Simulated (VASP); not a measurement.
Output of a VASP run:

**OUTCAR**
```
 ion  position               nearest neighbor table
   1  0.000  0.000  0.000-
   2  0.500  0.500  0.500-
  LATTYP: Found a simple cubic cell.
 ALAT       =     4.0698000000
 Subroutine PRICEL returns:
 Original cell was already a primitive cell.
 Subroutine GETGRP returns: Found 48 space group operations
The static configuration has the point symmetry O_h .
The dynamic configuration has the point symmetry O_h .
 Subroutine INISYM returns: Found 48 space group operations
 Subroutine IBZKPT returns following result:
 Found      4 irreducible k-points:

 Following reciprocal coordinates:
            Coordinates               Weight
  0.000000  0.000000  0.000000      1.000000
  0.500000  0.000000  0.000000      3.000000
  0.500000  0.500000  0.000000      3.000000
  0.500000  0.500000  0.500000      1.000000
   k-points           NKPTS =      4   k-points in BZ     NKDIM =      4   number of bands    NBANDS=     14
   number of dos      NEDOS =    301   number of ions     NIONS =      2
   total plane-waves  NPLWV =  21952
   dimension x,y,z NGX =    28 NGY =   28 NGZ =   28
   dimension x,y,z NGXF=    56 NGYF=   56 NGZF=   56
   ions per type =               1   1
   PREC   = accura    normal or accurate (medium, high low for compatibility)
   ISTART =      0    job   : 0-new  1-cont  2-samecut
   ICHARG =      2    charge: 1-file 2-atom 10-const
   ISPIN  =      1    spin polarized calculation?
   LNONCOLLINEAR =      F non collinear calculations
   LSORBIT =      F    spin-orbit coupling
   INIWAV =      1    electr: 0-lowe 1-rand  2-diag
   ENCUT  =  400.0 eV  29.40 Ry    5.42 a.u.   6.64  6.64  6.64*2*pi/ulx,y,z
   NELM   =    100;   NELMIN=  2; NELMDL= -5     # of ELM steps
   EDIFF  = 0.1E-05   stopping-criterion for ELM
   LREAL  =      F    real-space projection
   NLSPLINE    = F    spline interpolate recip. space projectors
   LMAXMIX     =    4 max onsite mixed and CHGCAR
   VOSKOWN=      0    Vosko Wilk Nusair interpolation
   EDIFFG = 0.1E-04   stopping-criterion for IOM
   NSW    =      0    number of steps for IOM
   NBLOCK =      1;   KBLOCK =      1    inner block; outer block
   IBRION =     -1    ionic relax: 0-MD 1-quasi-New 2-CG
   NFREE  =      0    steps in history (QN), initial steepest desc. (CG)
   ISIF   =      2    stress and relaxation
   ISYM   =      2    0-nonsym 1-usesym 2-fastsym
   TEIN   =    0.0    initial temperature
   TEBEG  =    0.0;   TEEND  =   0.0 temperature during run
   SMASS  =  -3.00    Nose mass-parameter (am)
   PSTRESS=    0.0 pullay stress
   NELECT =      20.0000    total number of electrons
   EFERMI =   0.00;   METHOD = LEGACY
   ISMEAR =     0;   SIGMA  =   0.05  broadening in eV -4-tet -1-fermi 0-gaus
   IALGO  =     38    algorithm
   LDIAG  =      T    sub-space diagonalisation (order eigenvalues)
   IMIX   =      4    mixing-type and parameters
     AMIX     =   0.40;   BMIX     =  1.00
     AMIX_MAG =   1.60;   BMIX_MAG =  1.00
     AMIN     =   0.10
   GGA     = PE    functional components
   VOSKOWN =     0    Vosko Wilk Nusair interpolation
   LHFCALC =     F    Hartree Fock is set to
   LHFONE  =     F    Hartree Fock one center treatment
   AEXX    =    0.0000 exact exchange contribution
   IVDW    =     0    specifies the selected vdW correction
   LEPSILON=     F    determine dielectric tensor
   LRPA    =     F    only Hartree local field effects (RPA)
  energy-cutoff  :      400.00
  volume of cell :       67.41
      direct lattice vectors                 reciprocal lattice vectors
     4.069800000  0.000000000  0.000000000     0.245712320  0.000000000  0.000000000
     0.000000000  4.069800000  0.000000000     0.000000000  0.245712320  0.000000000
     0.000000000  0.000000000  4.069800000     0.000000000  0.000000000  0.245712320
 k-point     1 :   0.0000 0.0000 0.0000  plane waves:    1237
 k-point     2 :   0.5000 0.0000 0.0000  plane waves:    1222
 k-point     3 :   0.5000 0.5000 0.0000  plane waves:    1228
 k-point     4 :   0.5000 0.5000 0.5000  plane waves:    1208
 maximum number of plane-waves:      1237
```

OSZICAR:
```
       N       E                     dE             d eps       ncg     rms          rms(c)
DAV:   1     0.840691255688E+02    0.84069E+02   -0.85127E+03   120   0.981E+02
DAV:   2    -0.196252556132E+01   -0.86032E+02   -0.83052E+02   130   0.216E+02
DAV:   3    -0.554180431356E+01   -0.35793E+01   -0.35765E+01   118   0.380E+01
DAV:   4    -0.556220697982E+01   -0.20403E-01   -0.20402E-01   124   0.363E+00
DAV:   5    -0.556242367637E+01   -0.21670E-03   -0.21670E-03   124   0.361E-01    0.245E+00
DAV:   6    -0.519376087001E+01    0.36866E+00   -0.66052E-01   118   0.378E+00    0.154E+00
DAV:   7    -0.513584447190E+01    0.57916E-01   -0.25205E-01   118   0.220E+00    0.885E-01
DAV:   8    -0.513664157455E+01   -0.79710E-03   -0.18032E-02   112   0.100E+00    0.147E-01
DAV:   9    -0.513660482237E+01    0.36752E-04   -0.11466E-03   136   0.182E-01    0.946E-02
DAV:  10    -0.513681631371E+01   -0.21149E-03   -0.33684E-04   112   0.113E-01    0.130E-02
DAV:  11    -0.513682046250E+01   -0.41488E-05   -0.16769E-05   112   0.323E-02    0.415E-03
DAV:  12    -0.513682105630E+01   -0.59380E-06   -0.19995E-06   118   0.759E-03
   1 F= -.51368211E+01 E0= -.51368211E+01  d E =-.324344E-14
```

OUTCAR:
```
------------------------ aborting loop because EDIFF is reached ----------------------------------------
  FORCE on cell =-STRESS in cart. coord.  units (eV):
  Direction    XX          YY          ZZ          XY          YZ          ZX
  --------------------------------------------------------------------------------------
  Total        1.0090430      1.0090430      1.0090430     -0.0000000     -0.0000000     -0.0000000
  in kB       23.9828637     23.9828637     23.9828637     -0.0000000     -0.0000000     -0.0000000
  external PRESSURE =      23.9828637 kB  Pullay stress =       0.0000000 kB
  volume of cell :       67.41
      direct lattice vectors                 reciprocal lattice vectors
     4.069800000  0.000000000  0.000000000     0.245712320  0.000000000  0.000000000
     0.000000000  4.069800000  0.000000000     0.000000000  0.245712320  0.000000000
     0.000000000  0.000000000  4.069800000     0.000000000  0.000000000  0.245712320
  FREE ENERGIE OF THE ION-ELECTRON SYSTEM (eV)
  ---------------------------------------------------
  free  energy   TOTEN  =        -5.1368210563 eV

  energy  without entropy=       -5.1368210563  energy(sigma->0) =       -5.13682106
```
(Selected blocks of OUTCAR.)

### POSCAR
```
TlBr
1
    4.0698000000     0.0000000000     0.0000000000
    0.0000000000     4.0698000000     0.0000000000
    0.0000000000     0.0000000000     4.0698000000
Tl Br
1 1
Direct
  0.0000000000   0.0000000000   0.0000000000
  0.5000000000   0.5000000000   0.5000000000
```

Task: Reconstruct the remaining input files.

Result: Several could match; the one computed here: the input of the run itself, PBE GGA, plane waves, VASP's PBE PAW potentials (set 64).

### KPOINTS
```
Automatic mesh
0
Gamma
2 2 2
0 0 0
```

INCAR:
```
LMAXMIX = 4   # l cut-off of mixed one-centre charges
ENCUT = 400   # plane-wave cut-off (eV)
LWAVE = .FALSE.
LREAL = .FALSE.
NELM = 100
ISMEAR = 0
PREC = Accurate
ISIF = 2   # forces and stress, cell fixed
LCHARG = .FALSE.
SIGMA = 0.05
LASPH = .TRUE.
SYSTEM = TlBr
EDIFF = 1E-6
ALGO = Normal   # blocked Davidson
GGA = PE   # PBE
```

POTCAR, in this order: Tl_d Br (PBE.64 set). Program: vasp_std.

The compound is TlBr in the CsCl type structure. The cell was not relaxed at this level. The k-mesh is coarse (spacing up to 0.77 per Å, 2π included), so the numbers may not be converged in it. The run is one of a series of settings (KPOINTS 2×2×2 Γ-centred mesh against the base run), some of them coarse on purpose.
